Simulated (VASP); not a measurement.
# LaCr2Si2C: structure and properties in VASP, part 6 of 14

Aim: relax LaCr2Si2C, then compute properties on the relaxed cell. The start is a computed cell from the Materials Project.

VASP 6.6.1, plane waves and PAW; the level of theory is named at each step.

Still holding for the runs below: A U on the itinerant d states of such a compound is hard to justify; it moves the bands at the Fermi level and favours large moments.

So far, largest spin moment in the PAW sphere (μB): step 2 (magnetic order: ferromagnetic) 2.59; step 3 (magnetic order: antiferromagnetic within the cell) 2.77; step 4 (magnetic order: antiferromagnetic, q = (0, 0, 1/2)) 2.41; step 5 (magnetic order: antiferromagnetic, q = (1/2, 1/2, 1/2)) 2.68.

### Step 6. Magnetic order: antiferromagnetic, q = (1/2, 1/2, 0)

Level of this step: rev-vdW-DF2, DFT+U (Cr d 4 eV), spin-polarised from an antiferromagnetic start; plane waves and PAW (La, Cr_pv, Si, C) (VASP).

Next, a pattern with opposite moments, which needs a doubled cell; q is given in the reciprocal vectors of the primitive cell.

The input, INCAR:

```
SYSTEM = LaCr2Si2C
PREC = Accurate
ENCUT = 520
EDIFF = 1E-06
NELM = 150
ISMEAR = 0
SIGMA = 0.05
LREAL = .FALSE.
ALGO = Normal
GGA = MK
AGGAC = 0
LUSE_VDW = .TRUE.
PARAM1 = 0.1234
PARAM2 = 0.711357
ZAB_VDW = -1.8867
LASPH = .TRUE.
NBANDS = 65
ISPIN = 2
MAGMOM = 0 0 3 -3 3 -3 0 0 0 0 0 0
LDAU = .TRUE.
LDAUTYPE = 2
LDAUL = -1 2 -1 -1
LDAUU = 0 4 0 0
LDAUJ = 0 0 0 0
LDAUPRINT = 1
LMAXMIX = 6
AMIX = 0.2
BMIX = 1E-04
AMIX_MAG = 0.8
BMIX_MAG = 1E-04
LORBIT = 11
LWAVE = .FALSE.
LCHARG = .FALSE.
KPAR = 8
ISIF = 2
```

The input, POSCAR:

```
LaCr2Si2C
1.0
    8.0414506600      0.0000000000      0.0000000000
    4.0207253300      4.0207253300      0.0000000000
    0.0000000000      0.0000000000      5.5590229800
La Cr Si C
2 4 4 2
Direct
    0.0000000000      0.0000000000      0.0000000000
    0.5000000000      0.0000000000      0.0000000000
    0.7500000000      0.5000000000      0.5000000000
    0.2500000000      0.5000000000      0.5000000000
    0.2500000000      0.0000000000      0.5000000000
    0.7500000000      0.0000000000      0.5000000000
    0.0000000000      0.5000000000      0.7753029900
    0.5000000000      0.5000000000      0.7753029900
    0.0000000000      0.5000000000      0.2246970100
    0.5000000000      0.5000000000      0.2246970100
    0.0000000000      0.0000000000      0.5000000000
    0.5000000000      0.0000000000      0.5000000000
```

The input, KPOINTS:

```
Automatic mesh
0
Gamma
6 6 4
0 0 0
```

The projector-augmented-wave data sets are La, Cr_pv, Si and C (PBE family, release 64).

The run is started by

```console
$ mpirun -np 8 vasp_std
```

Output:

```text
[... set-up lines as in an earlier step ...]
 entering main loop
       N       E                     dE             d eps       ncg     rms          rms(c)
DAV:   1     0.115479902254E+04    0.11548E+04   -0.40858E+04 14576   0.200E+03
DAV:   2     0.143794438881E+03   -0.10110E+04   -0.94336E+03 13368   0.493E+02
DAV:   3    -0.494879595887E+02   -0.19328E+03   -0.17997E+03 16090   0.198E+02
DAV:   4    -0.711525817925E+02   -0.21665E+02   -0.20133E+02 21937   0.658E+01
DAV:   5    -0.730663220638E+02   -0.19137E+01   -0.18217E+01 24149   0.185E+01    0.471E+01
DAV:   6    -0.621291473324E+02    0.10937E+02   -0.20927E+02 19456   0.625E+01    0.272E+01
DAV:   7    -0.558320071327E+02    0.62971E+01   -0.66373E+01 21575   0.447E+01    0.137E+01
DAV:   8    -0.566346845200E+02   -0.80268E+00   -0.83820E+00 21736   0.142E+01    0.872E+00
DAV:   9    -0.570283791813E+02   -0.39369E+00   -0.22136E+00 19351   0.728E+00    0.580E+00
DAV:  10    -0.571931607802E+02   -0.16478E+00   -0.10103E+00 21128   0.439E+00    0.370E+00
DAV:  11    -0.571919953893E+02    0.11654E-02   -0.31500E-01 18984   0.244E+00    0.185E+00
DAV:  12    -0.571973544713E+02   -0.53591E-02   -0.12607E-01 18088   0.187E+00    0.740E-01
DAV:  13    -0.572051861381E+02   -0.78317E-02   -0.24795E-02 22448   0.841E-01    0.416E-01
DAV:  14    -0.572057401393E+02   -0.55400E-03   -0.92994E-03 17791   0.395E-01    0.235E-01
DAV:  15    -0.572066650975E+02   -0.92496E-03   -0.16455E-03 23960   0.222E-01    0.182E-01
DAV:  16    -0.572073338444E+02   -0.66875E-03   -0.13723E-03 18007   0.149E-01    0.115E-01
DAV:  17    -0.572075827775E+02   -0.24893E-03   -0.42107E-04 22352   0.965E-02    0.930E-02
DAV:  18    -0.572078649142E+02   -0.28214E-03   -0.41785E-04 18535   0.956E-02    0.764E-02
DAV:  19    -0.572080459403E+02   -0.18103E-03   -0.37825E-04 20424   0.837E-02    0.523E-02
DAV:  20    -0.572081631017E+02   -0.11716E-03   -0.52098E-04 18272   0.973E-02    0.252E-02
DAV:  21    -0.572081808649E+02   -0.17763E-04   -0.11932E-04 20736   0.499E-02    0.190E-02
DAV:  22    -0.572081921386E+02   -0.11274E-04   -0.25859E-05 17912   0.230E-02    0.155E-02
DAV:  23    -0.572081994744E+02   -0.73358E-05   -0.23399E-05 16920   0.213E-02    0.823E-03
DAV:  24    -0.572082025906E+02   -0.31162E-05   -0.10909E-05 15880   0.146E-02    0.487E-03
DAV:  25    -0.572082030071E+02   -0.41654E-06   -0.37261E-06 14408   0.113E-02
   1 F= -.57208203E+02 E0= -.57202902E+02  d E =-.106019E-01  mag=    -0.0000
```

It took 16 min on 8 MPI ranks of AMD EPYC 7R43, shared host; peak memory 12 GiB.

OUTCAR, selected parts (step 6):

```text
   k-points           NKPTS =     48   k-points in BZ     NKDIM =     48   number of bands    NBANDS=     65

   ENCUT  =  520.0 eV  38.22 Ry    6.18 a.u.  14.95 10.57 10.34*2*pi/ulx,y,z

   NELECT =      94.0000    total number of electrons

atom =   3  type =  2  l = 2

 onsite density matrix

spin component  1

  0.5410  0.0000 -0.0353  0.0000  0.0194
  0.0000  0.8286  0.0000 -0.0141 -0.0000
 -0.0353  0.0000  0.7136  0.0000 -0.1283
  0.0000 -0.0141  0.0000  0.7113 -0.0000
  0.0194 -0.0000 -0.1283 -0.0000  0.6516

spin component  2

  0.1468 -0.0000  0.0071  0.0000 -0.0115
 -0.0000  0.1103 -0.0000 -0.0038 -0.0000
  0.0071 -0.0000  0.1309  0.0000  0.1110
  0.0000 -0.0038  0.0000  0.1427  0.0000
 -0.0115 -0.0000  0.1110  0.0000  0.3045

 occupancies and eigenvectors

  o =  0.0749  v =  0.0000  0.0000  0.0000  0.0000  0.0000  0.1580 -0.0000 -0.8858  0.0000  0.4364      0.0000  0.0000  0.0000  0.0000  0.0000  0.0000  0.0000  0.0000  0.0000  0.0000
  o =  0.1098  v =  0.0000  0.0000  0.0000  0.0000  0.0000  0.0000  0.9935  0.0000  0.1143  0.0000      0.0000  0.0000  0.0000  0.0000  0.0000  0.0000  0.0000  0.0000  0.0000  0.0000
  o =  0.1431  v =  0.0000  0.0000  0.0000  0.0000  0.0000  0.0000 -0.1143  0.0000  0.9935 -0.0000      0.0000  0.0000  0.0000  0.0000  0.0000  0.0000  0.0000  0.0000  0.0000  0.0000
  o =  0.1484  v =  0.0000  0.0000  0.0000  0.0000  0.0000  0.9868  0.0000  0.1570 -0.0000 -0.0387      0.0000  0.0000  0.0000  0.0000  0.0000  0.0000  0.0000  0.0000  0.0000  0.0000
  o =  0.3589  v =  0.0000  0.0000  0.0000  0.0000  0.0000  0.0342 -0.0000 -0.4367  0.0000 -0.8989      0.0000  0.0000  0.0000  0.0000  0.0000  0.0000  0.0000  0.0000  0.0000  0.0000
  o =  0.5329  v =  0.9284  0.0000  0.3181  0.0000  0.1923  0.0000  0.0000  0.0000  0.0000  0.0000      0.0000  0.0000  0.0000  0.0000  0.0000  0.0000  0.0000  0.0000  0.0000  0.0000
  o =  0.5530  v = -0.3439  0.0000  0.5390  0.0000  0.7689  0.0000  0.0000  0.0000  0.0000  0.0000      0.0000  0.0000  0.0000  0.0000  0.0000  0.0000  0.0000  0.0000  0.0000  0.0000
  o =  0.7097  v =  0.0000 -0.1178  0.0000 -0.9930  0.0000  0.0000  0.0000  0.0000  0.0000  0.0000      0.0000  0.0000  0.0000  0.0000  0.0000  0.0000  0.0000  0.0000  0.0000  0.0000
  o =  0.8203  v =  0.1409  0.0000 -0.7800  0.0000  0.6097  0.0000  0.0000  0.0000  0.0000  0.0000      0.0000  0.0000  0.0000  0.0000  0.0000  0.0000  0.0000  0.0000  0.0000  0.0000
  o =  0.8303  v =  0.0000  0.9930 -0.0000 -0.1178 -0.0000  0.0000  0.0000  0.0000  0.0000  0.0000      0.0000  0.0000  0.0000  0.0000  0.0000  0.0000  0.0000  0.0000  0.0000  0.0000

atom =   4  type =  2  l = 2

 onsite density matrix

spin component  1

  0.1468  0.0000  0.0071 -0.0000 -0.0115
  0.0000  0.1103  0.0000 -0.0038 -0.0000
  0.0071  0.0000  0.1309  0.0000  0.1110
 -0.0000 -0.0038  0.0000  0.1427  0.0000
 -0.0115 -0.0000  0.1110  0.0000  0.3045

spin component  2

  0.5410 -0.0000 -0.0353 -0.0000  0.0194
 -0.0000  0.8286 -0.0000 -0.0141 -0.0000
 -0.0353 -0.0000  0.7136  0.0000 -0.1283
 -0.0000 -0.0141  0.0000  0.7113 -0.0000
  0.0194 -0.0000 -0.1283 -0.0000  0.6516

 occupancies and eigenvectors

  o =  0.0749  v = -0.1580  0.0000  0.8858  0.0000 -0.4364  0.0000  0.0000  0.0000  0.0000  0.0000      0.0000  0.0000  0.0000  0.0000  0.0000  0.0000  0.0000  0.0000  0.0000  0.0000
  o =  0.1098  v = -0.0000 -0.9935  0.0000 -0.1143 -0.0000  0.0000  0.0000  0.0000  0.0000  0.0000      0.0000  0.0000  0.0000  0.0000  0.0000  0.0000  0.0000  0.0000  0.0000  0.0000
  o =  0.1431  v =  0.0000  0.1143 -0.0000 -0.9935  0.0000  0.0000  0.0000  0.0000  0.0000  0.0000      0.0000  0.0000  0.0000  0.0000  0.0000  0.0000  0.0000  0.0000  0.0000  0.0000
  o =  0.1484  v = -0.9868  0.0000 -0.1570 -0.0000  0.0387  0.0000  0.0000  0.0000  0.0000  0.0000      0.0000  0.0000  0.0000  0.0000  0.0000  0.0000  0.0000  0.0000  0.0000  0.0000
[...]
o =  0.3589  v =  0.0342  0.0000 -0.4367  0.0000  0.8989  0.0000  0.0000  0.0000  0.0000  0.0000      0.0000  0.0000  0.0000  0.0000  0.0000  0.0000  0.0000  0.0000  0.0000  0.0000
  o =  0.5329  v =  0.0000  0.0000  0.0000  0.0000  0.0000  0.9284  0.0000  0.3181  0.0000 -0.1923      0.0000  0.0000  0.0000  0.0000  0.0000  0.0000  0.0000  0.0000  0.0000  0.0000
  o =  0.5530  v =  0.0000  0.0000  0.0000  0.0000  0.0000  0.3439  0.0000 -0.5390  0.0000  0.7689      0.0000  0.0000  0.0000  0.0000  0.0000  0.0000  0.0000  0.0000  0.0000  0.0000
  o =  0.7097  v =  0.0000  0.0000  0.0000  0.0000  0.0000  0.0000 -0.9930 -0.0000 -0.1178 -0.0000      0.0000  0.0000  0.0000  0.0000  0.0000  0.0000  0.0000  0.0000  0.0000  0.0000
  o =  0.8203  v =  0.0000  0.0000  0.0000  0.0000  0.0000  0.1409  0.0000 -0.7800  0.0000 -0.6097      0.0000  0.0000  0.0000  0.0000  0.0000  0.0000  0.0000  0.0000  0.0000  0.0000
  o =  0.8303  v =  0.0000  0.0000  0.0000  0.0000  0.0000 -0.0000 -0.1178  0.0000  0.9930  0.0000      0.0000  0.0000  0.0000  0.0000  0.0000  0.0000  0.0000  0.0000  0.0000  0.0000

 E-fermi :   9.6705

 spin component 1
 k-point     1 :       0.0000    0.0000    0.0000
  band No.  band energies     occupation
    ...
     42       7.5671      1.00000
     43       7.7048      1.00000
     44       8.5213      1.00000
     45       9.1433      1.00000
     46       9.4598      1.00000
     47      10.1179      0.00000
     48      10.1560      0.00000
     49      10.1588      0.00000
     50      10.2450      0.00000
     51      10.3032      0.00000
    ...

 k-point     2 :       0.1667    0.0000    0.0000
  band No.  band energies     occupation
    ...
     43       7.8728      1.00000
     44       8.3654      1.00000
     45       9.2560      1.00000
     46       9.4659      1.00000
     47       9.5249      0.99998
     48       9.9580      0.00000
     49      10.2935      0.00000
     50      10.3612      0.00000
     51      10.4990      0.00000
     52      10.8624      0.00000
    ...

Total vdW correction in eV:     11.6920152

  Total       11.6030597     11.6030597      2.1191235      0.6221797      0.0000000      0.0000000
  in kB      103.4298350    103.4298350     18.8898965      5.5461181      0.0000000      0.0000000
  external PRESSURE =      75.2498555 kB  Pullay stress =       0.0000000 kB

 POSITION                                       TOTAL-FORCE (eV/Angst)
 -----------------------------------------------------------------------------------
      0.00000      0.00000      0.00000         0.000000      0.000000     -0.000000
      4.02073      0.00000      0.00000         0.000000      0.000000     -0.000000
      8.04145      2.01036      2.77951         0.000000      0.000000     -0.000000
      4.02073      2.01036      2.77951         0.000000      0.000000     -0.000000
      2.01036      0.00000      2.77951         0.000000      0.000000     -0.000000
      6.03109      0.00000      2.77951         0.000000      0.000000     -0.000000
      2.01036      2.01036      4.30993        -0.000000     -0.000000      0.753954
      6.03109      2.01036      4.30993         0.000000     -0.000000      0.753954
      2.01036      2.01036      1.24910        -0.000000      0.000000     -0.753954
      6.03109      2.01036      1.24910        -0.000000     -0.000000     -0.753954
      0.00000      0.00000      2.77951         0.000000      0.000000     -0.000000
      4.02073      0.00000      2.77951         0.000000      0.000000     -0.000000
 -----------------------------------------------------------------------------------
    total drift:                               -0.000000     -0.000000     -0.000000

  FREE ENERGIE OF THE ION-ELECTRON SYSTEM (eV)
  ---------------------------------------------------
  free  energy   TOTEN  =       -57.2082030071 eV

  energy  without entropy=      -57.1976010947  energy(sigma->0) =      -57.20290205

Total vdW correction in eV:     11.6920750

 magnetization (x)
# of ion       s       p       d       f       tot
--------------------------------------------------
    1        0.000   0.000   0.000   0.000   0.000
    2        0.000   0.000   0.000   0.000   0.000
    3        0.018   0.035   2.603   0.000   2.656
    4       -0.018  -0.035  -2.603   0.000  -2.656
    5        0.018   0.035   2.603   0.000   2.656
    6       -0.018  -0.035  -2.603   0.000  -2.656
    7        0.000   0.000   0.000   0.000   0.000
    8        0.000   0.000   0.000   0.000   0.000
    9        0.000   0.000   0.000   0.000   0.000
   10        0.000   0.000   0.000   0.000   0.000
   11        0.000   0.000   0.000   0.000   0.000
   12        0.000   0.000   0.000   0.000   0.000
--------------------------------------------------
tot          0.000   0.000   0.000   0.000   0.000

[... 1 part as in an earlier step ...]

[... 14 further parts left out ...]
```

This step gave:

```
SCF cycles              : 25
irreducible k-points    : 48
free energy (TOTEN)     : -57.2082 eV
energy at zero smearing : -57.2029 eV
Fermi energy            : 9.671 eV
pressure                : 7.525 GPa
```

Force by atom:

```
atom  x (eV/Å)  y (eV/Å)  z (eV/Å)   size
 La1     0.000     0.000     0.000  0.000
 La2     0.000     0.000     0.000  0.000
 Cr3     0.000     0.000     0.000  0.000
 Cr4     0.000     0.000     0.000  0.000
 Cr5     0.000     0.000     0.000  0.000
 Cr6     0.000     0.000     0.000  0.000
 Si7     0.000     0.000     0.754  0.754
 Si8     0.000     0.000     0.754  0.754
 Si9     0.000     0.000    -0.754  0.754
Si10     0.000     0.000    -0.754  0.754
 C11     0.000     0.000     0.000  0.000
 C12     0.000     0.000     0.000  0.000
```

The energy lies +54.5 meV an atom from the first pattern. The run ends antiferromagnetic with a largest moment of 2.66 μB, and the mesh shows no gap.

### Step 7. The orders side by side

This step: collinear orders at rev-vdW-DF2, DFT+U (Cr d 4 eV); plane waves and PAW (VASP 6.6.1).

No new run; the numbers come from the runs before.

Patterns, by row:

```
                                 start  atoms  energy less that of the first (meV/atom)  largest site moment (μB)          end state
                         ferromagnetic      6                                         0                      2.59      ferromagnetic
     antiferromagnetic within the cell      6                                      45.2                      2.77  antiferromagnetic
    antiferromagnetic, q = (0, 0, 1/2)     12                                      13.8                      2.41  antiferromagnetic
antiferromagnetic, q = (1/2, 1/2, 1/2)     12                                      55.6                      2.68  antiferromagnetic
  antiferromagnetic, q = (1/2, 1/2, 0)     12                                      54.5                      2.66  antiferromagnetic
```

The session goes on in the lowest magnetic state found: ferromagnetic. The next one lies 13.8 meV an atom higher.

(Continued in part 7 of 14.)

[Lines on the potential files, build, host, timing and source positions are cut from VASP's logs without a mark.]

[Logs are printed without paths, hosts, clocks, repeated set-up lines and the standing remarks that a program may print on its own settings, such as how far it seeks lower states.]

[Hosts, paths, dates, database ids (printed as entryN), source tags and the programs' standing remarks are cut or masked in the printed files.]

[A measured line is paired with the nearest computed mode of its activity, which favours agreement.]

[In band tables of VASP the shares of atoms and orbitals are scaled to a sum of 1 inside the atoms' spheres.]
